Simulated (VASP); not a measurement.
Method: PBE GGA, VASP's PBE PAW potentials (set 64) (plane waves; VASP).

The input files of a VASP run:

File POSCAR:
```
HgSe
1
    0.0000000000     3.0400000000     3.0400000000
    3.0400000000     0.0000000000     3.0400000000
    3.0400000000     3.0400000000     0.0000000000
Hg Se
1 1
Direct
  0.0000000000   0.0000000000   0.0000000000
  0.2500000000   0.2500000000   0.2500000000
```

**KPOINTS**
```
Automatic mesh
0
Gamma
7 7 7
0 0 0
```

**INCAR**
```
NELM = 100
SYSTEM = HgSe
LWAVE = F
GGA = PE
LMAXMIX = 6   # l cut-off of mixed one-centre charges
SIGMA = 0.05   # width (eV)
LREAL = F
ENCUT = 400
PREC = Accurate
LCHARG = F
ALGO = Normal   # blocked Davidson
ISIF = 2   # forces and stress, cell fixed
ISMEAR = 0   # Gaussian
EDIFF = 1E-2   # SCF stop (eV)
LASPH = T   # aspherical one-centre terms
```

POTCAR, in this order: Hg Se (PBE.64 set). Program: vasp_std.

The resulting files:

File OUTCAR:
```
 ion  position               nearest neighbor table
   1  0.000  0.000  0.000-   2 2.63   2 2.63   2 2.63   2 2.63
   2  0.250  0.250  0.250-   1 2.63   1 2.63   1 2.63   1 2.63
  LATTYP: Found a face centered cubic cell.
 ALAT       =     6.0800000000
 Subroutine PRICEL returns:
 Original cell was already a primitive cell.
 Subroutine GETGRP returns: Found 24 space group operations
The static configuration has the point symmetry T_d .
The dynamic configuration has the point symmetry T_d .
 Subroutine INISYM returns: Found 24 space group operations
 Subroutine IBZKPT returns following result:
 Found     20 irreducible k-points:

 Following reciprocal coordinates:
            Coordinates               Weight
  0.000000  0.000000  0.000000      1.000000
  0.142857  0.000000  0.000000      8.000000
  0.285714  0.000000  0.000000      8.000000
  0.428571  0.000000  0.000000      8.000000
  0.142857  0.142857  0.000000      6.000000
  0.285714  0.142857  0.000000     24.000000
  0.428571  0.142857  0.000000     24.000000
 -0.428571  0.142857  0.000000     24.000000
 -0.285714  0.142857  0.000000     24.000000
...
```

OSZICAR:
```
       N       E                     dE             d eps       ncg     rms          rms(c)
DAV:   1     0.946166566585E+02    0.94617E+02   -0.74899E+03   528   0.994E+02
DAV:   2    -0.516926196498E+00   -0.95134E+02   -0.90206E+02   605   0.253E+02
DAV:   3    -0.429942756390E+01   -0.37825E+01   -0.37696E+01   635   0.518E+01
DAV:   4    -0.431693970113E+01   -0.17512E-01   -0.17510E-01   550   0.369E+00
DAV:   5    -0.431703038497E+01   -0.90684E-04   -0.90679E-04   415   0.261E-01    0.847E+00
DAV:   6    -0.402012433267E+01    0.29691E+00   -0.61760E-01   739   0.122E+01    0.645E+00
DAV:   7    -0.400910148304E+01    0.11023E-01   -0.14143E-01   570   0.315E+00    0.275E+00
DAV:   8    -0.400816896873E+01    0.93251E-03   -0.17984E-02   280   0.198E+00
   1 F= -.40081690E+01 E0= -.40080565E+01  d E =-.224872E-03
```

File OUTCAR:
```
------------------------ aborting loop because EDIFF is reached ----------------------------------------
  FORCE on cell =-STRESS in cart. coord.  units (eV):
  Direction    XX          YY          ZZ          XY          YZ          ZX
  --------------------------------------------------------------------------------------
  Total        1.1340393      1.1340393      1.1340393      0.0000000      0.0000000     -0.0000000
  in kB       32.3361214     32.3361214     32.3361214      0.0000000      0.0000000     -0.0000000
  external PRESSURE =      32.3361214 kB  Pullay stress =       0.0000000 kB
  volume of cell :       56.19
      direct lattice vectors                 reciprocal lattice vectors
     0.000000000  3.040000000  3.040000000    -0.164473684  0.164473684  0.164473684
     3.040000000  0.000000000  3.040000000     0.164473684 -0.164473684  0.164473684
     3.040000000  3.040000000  0.000000000     0.164473684  0.164473684 -0.164473684
  FREE ENERGIE OF THE ION-ELECTRON SYSTEM (eV)
  ---------------------------------------------------
  free  energy   TOTEN  =        -4.0081689687 eV

  energy  without entropy=       -4.0079440965  energy(sigma->0) =       -4.00805653
```
(Selected blocks of OUTCAR.)

The compound is HgSe in the zinc blende structure. The cell was not relaxed at this level. The run is one of a series of settings (EDIFF = 1E-2 against the base run), some of them coarse on purpose.
